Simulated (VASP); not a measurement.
# SrO: what each functional gives, and what it costs, part 5 of 8

Wanted: bands and gap of SrO from one functional after another. LASPH is on for some levels and off for others; the table marks which. The start is a cell from a database of measured crystal structures.

VASP 6.6.1, plane waves and PAW; the level of theory is named at each step.

Still holding for the runs below: The k-mesh is coarse for exact exchange; levels may shift by about 0.1 eV on a finer one.

So far, least gap on mesh and path (eV): step 2 (bands, level LDA, k 5×5×5) 3.09; step 4 (bands, level r2SCAN, k 5×5×5) 3.74; step 6 (bands, level BLYP, k 5×5×5) 3.39; step 7 (bands, level LAK, k 5×5×5) 3.83; step 9 (bands, level HSE06, k 5×5×5) 4.76.

The database entry behind the starting cell differs from later determinations by our own check (about 0.5 % short), so it need not match the best structure at ambient conditions.

## (10) Bands with HSE03, k 5×5×5

This step: HSE03; plane waves and PAW (Sr_sv, O) (VASP 6.6.1).

HSE03, as typed here, screens exact exchange more strongly than HSE06 (HFSCREEN 0.3 against 0.2).

Input file INCAR:

```
SYSTEM = SrO
PREC = Accurate
ENCUT = 520
EDIFF = 1E-06
NELM = 100
ISMEAR = 0
SIGMA = 0.02
LREAL = .FALSE.
ALGO = Normal
LHFCALC = .TRUE.
AEXX = 0.25
GGA = PE
HFSCREEN = 0.3
LASPH = .TRUE.
NBANDS = 14
PRECFOCK = Fast
LORBIT = 11
LWAVE = .FALSE.
LCHARG = .FALSE.
KPAR = 4
```

Input file POSCAR:

```
SrO
1.0
    0.0000000000      2.5663000000      2.5663000000
    2.5663000000      0.0000000000      2.5663000000
    2.5663000000      2.5663000000      0.0000000000
Sr O
1 1
Direct
    0.5000000000      0.5000000000      0.5000000000
    0.0000000000      0.0000000000      0.0000000000
```

Input file KPOINTS:

```
Automatic mesh
0
Gamma
5 5 5
0 0 0
```

Input file KPOINTS_OPT:

```
Line mode
6
Line-mode
Reciprocal
  0.00000000   0.00000000   0.00000000 GAMMA
  0.50000000   0.00000000   0.50000000 X

  0.50000000   0.00000000   0.50000000 X
  0.50000000   0.25000000   0.75000000 W

  0.50000000   0.25000000   0.75000000 W
  0.37500000   0.37500000   0.75000000 K

  0.37500000   0.37500000   0.75000000 K
  0.00000000   0.00000000   0.00000000 GAMMA

  0.00000000   0.00000000   0.00000000 GAMMA
  0.50000000   0.50000000   0.50000000 L

  0.50000000   0.50000000   0.50000000 L
  0.62500000   0.25000000   0.62500000 U

  0.62500000   0.25000000   0.62500000 U
  0.50000000   0.25000000   0.75000000 W

  0.50000000   0.25000000   0.75000000 W
  0.50000000   0.50000000   0.50000000 L

  0.50000000   0.50000000   0.50000000 L
  0.37500000   0.37500000   0.75000000 K

  0.62500000   0.25000000   0.62500000 U
  0.50000000   0.00000000   0.50000000 X
```

The projector-augmented-wave data sets are Sr_sv and O (PBE family, release 64).

Run with:

```bash
> mpirun -np 4 vasp_std
```

Numbers of over 12 decimals in the logs are rounded to 6 here.

The program printed:

```text
[... set-up lines as in an earlier step ...]
 entering main loop
       N       E                     dE             d eps       ncg     rms          rms(c)
DAV:   1    -0.139419302744E+02   -0.13942E+02   -0.22019E-01   286   0.566E+00    0.253E+00
DAV:   2    -0.139371134155E+02    0.48169E-02   -0.20565E-02   346   0.142E+00    0.119E+00
DAV:   3    -0.139368651020E+02    0.24831E-03   -0.27220E-03   310   0.482E-01    0.612E-01
DAV:   4    -0.139363480256E+02    0.51708E-03   -0.60706E-04   334   0.226E-01    0.351E-01
DAV:   5    -0.139362503611E+02    0.97665E-04   -0.20280E-04   340   0.124E-01    0.212E-01
DAV:   6    -0.139362121879E+02    0.38173E-04   -0.22265E-05   442   0.558E-02    0.118E-01
DAV:   7    -0.139362039898E+02    0.81981E-05   -0.81464E-06   342   0.316E-02    0.647E-02
DAV:   8    -0.139362021160E+02    0.18738E-05   -0.34190E-06   348   0.187E-02    0.368E-02
DAV:   9    -0.139362018397E+02    0.27632E-06   -0.89549E-07   212   0.102E-02
   1 F= -.13936202E+02 E0= -.13936202E+02  d E =-.103490E-24
 Start KPOINTS_OPT (optional k-point list driver)
k-point batch [1-10\60]
       N       E                     dE             ncg
DAV:   1    -0.934445267077E+03   -0.55287E+04      280
DAV:   2    -0.174527599924E+04   -0.81083E+03      354
DAV:   3    -0.180876408449E+04   -0.63488E+02      464
DAV:   4    -0.180990688185E+04   -0.11428E+01      342
DAV:   5    -0.180992144487E+04   -0.14563E-01      450
DAV:   6    -0.180992171874E+04   -0.27388E-03      376
DAV:   7    -0.180992172091E+04   -0.21680E-05      298
DAV:   8    -0.180992172100E+04   -0.85229E-07      218
[...]
k-point batch [51-60\60]
       N       E                     dE             ncg
DAV:   1    -0.101071585683E+04   -0.72164E+04      280
DAV:   2    -0.178228086931E+04   -0.77157E+03      384
DAV:   3    -0.183302934362E+04   -0.50748E+02      426
DAV:   4    -0.183411879116E+04   -0.10894E+01      408
DAV:   5    -0.183414425829E+04   -0.25467E-01      460
DAV:   6    -0.183414464773E+04   -0.38944E-03      392
DAV:   7    -0.183414465061E+04   -0.28806E-05      312
DAV:   8    -0.183414465070E+04   -0.95542E-07      272
```

Elapsed: 8.7 min, on 4 MPI ranks of AMD EPYC 7R43, shared host; peak memory 0.95 GiB; 35 min of CPU time.

Parts of OUTCAR (step 10):

```text
 POSITION                                       TOTAL-FORCE (eV/Angst)
 -----------------------------------------------------------------------------------
      2.56630      2.56630      2.56630        -0.000000     -0.000000     -0.000000
      0.00000      0.00000      0.00000         0.000000      0.000000      0.000000
 -----------------------------------------------------------------------------------
    total drift:                               -0.000000      0.000000      0.000000

  FREE ENERGIE OF THE ION-ELECTRON SYSTEM (eV)
  ---------------------------------------------------
  free  energy   TOTEN  =       -13.9362018397 eV

  energy  without entropy=      -13.9362018397  energy(sigma->0) =      -13.93620184

[... 2 parts as in an earlier step ...]

[... 1 further part left out ...]
[key lines of the parts left out:]
E-fermi :   0.9040
```

Electronic bands along the path, in eV, zero at the valence-band top; v1 is the highest filled band, c1 the lowest empty one:

```
          point     v3     v2     v1    c1    c2     c3     c4
              Γ   0.00   0.00   0.00  5.28  7.62   7.62   7.62
0.40 of the way  -1.29  -0.13  -0.13  6.14  6.82   9.27   9.27
              X  -0.45  -0.09  -0.09  4.49  9.34  11.80  11.95
0.60 of the way  -0.83  -0.47  -0.30  5.68  9.39   9.96  12.59
              W  -1.19  -0.44  -0.44  7.39  7.39  10.20  12.85
0.60 of the way  -1.07  -0.52  -0.48  6.30  8.86  10.27  12.25
              K  -0.98  -0.60  -0.49  6.07  9.40  10.32  11.81
0.40 of the way  -1.74  -1.06  -0.39  7.35  8.30   9.41  10.20
              Γ   0.00   0.00   0.00  5.28  7.62   7.62   7.62
0.40 of the way  -0.95  -0.46  -0.46  6.87  7.37   8.42   8.42
              L  -2.24  -1.19  -1.19  8.00  9.79  10.46  10.46
0.40 of the way  -1.89  -1.06  -0.98  7.84  8.73  10.68  11.06
              U  -0.98  -0.60  -0.49  6.07  9.40  10.32  11.81
0.40 of the way  -1.07  -0.52  -0.48  6.30  8.86  10.27  12.25
              W  -1.19  -0.44  -0.44  7.39  7.39  10.20  12.85
0.60 of the way  -1.80  -1.01  -0.93  7.87  8.44  10.85  11.03
              L  -2.24  -1.19  -1.19  8.00  9.79  10.46  10.46
0.60 of the way  -1.57  -0.92  -0.77  7.34  8.64  10.90  10.98
              K  -0.98  -0.60  -0.49  6.07  9.40  10.32  11.81
      jump to U  -0.98  -0.60  -0.49  6.07  9.40  10.32  11.81
0.40 of the way  -0.48  -0.47  -0.31  5.12  9.79  10.46  12.20
              X  -0.45  -0.09  -0.09  4.49  9.34  11.80  11.95
```

Of the projections kept (Sr, O), the largest for each band there; the rest of the weight can lie on other orbitals:

```
point      v3      v2      v1       c1       c2       c3       c4
    Γ  O 0.98  O 0.98  O 0.98  Sr 0.61  Sr 1.00  Sr 1.00  Sr 1.00
    X  O 0.84  O 0.93  O 0.93  Sr 1.00  Sr 0.82  Sr 1.00   O 0.55
    W  O 0.90  O 0.86  O 0.86  Sr 0.80  Sr 0.80  Sr 0.87  Sr 1.00
    K  O 0.88  O 0.90  O 0.84  Sr 0.84  Sr 0.72  Sr 0.83  Sr 1.00
    Γ  O 0.98  O 0.98  O 0.98  Sr 0.61  Sr 1.00  Sr 1.00  Sr 1.00
    L  O 0.84  O 0.87  O 0.87  Sr 0.54  Sr 0.87  Sr 0.87  Sr 0.87
```

The electronic bands as a text plot (rows in eV, shown from -2.2 to 7.6 only):

```
    7.4 |+                  ++++++++++++     +    ++       +
    7.0 | +++         +       ++     +           +
    6.6 |            + +                      +             +
    6.2 |   +           ++                     ++            +
    5.8 | ++        +           +  ++
    5.4 |+   ++                  ++                           +
    4.9 |          +                                           +
    4.5 |      ++++                                             +
    4.1 |
    3.7 |
    3.3 |
    2.9 |
    2.5 |
    2.1 |
    1.7 |
    1.3 |
    0.8 |
    0.4 |
    0.0 |**********             *****                           *
   -0.4 | **     ****************  ***        ******        *****
   -0.8 |      **   *    ***  **     ***    ****    ***   *****
   -1.2 |   ***      ****   ****        ***** * ****   **** *
   -1.6 |                 ****        **     *      ***    *
   -2.0 |                               *****          ****
         Γ       X    W  K        Γ      L     U  W     L   K|U X
```

The gap is 4.49 eV, indirect, from Γ to X. Against LDA that is +1.40 eV; this run took 13 times the core time, on fewer points of the path.

(Continued in part 6 of 8.)

[Lines on the potential files, build, host, timing and source positions are cut from VASP's logs without a mark.]

[Logs are printed without paths, hosts, clocks, repeated set-up lines and the standing remarks that a program may print on its own settings, such as how far it seeks lower states.]

[Hosts, paths, dates, database ids (printed as entryN), source tags and the programs' standing remarks are cut or masked in the printed files.]

[A measured line is paired with the nearest computed mode of its activity, which favours agreement.]

[In band tables of VASP the shares of atoms and orbitals are scaled to a sum of 1 inside the atoms' spheres.]
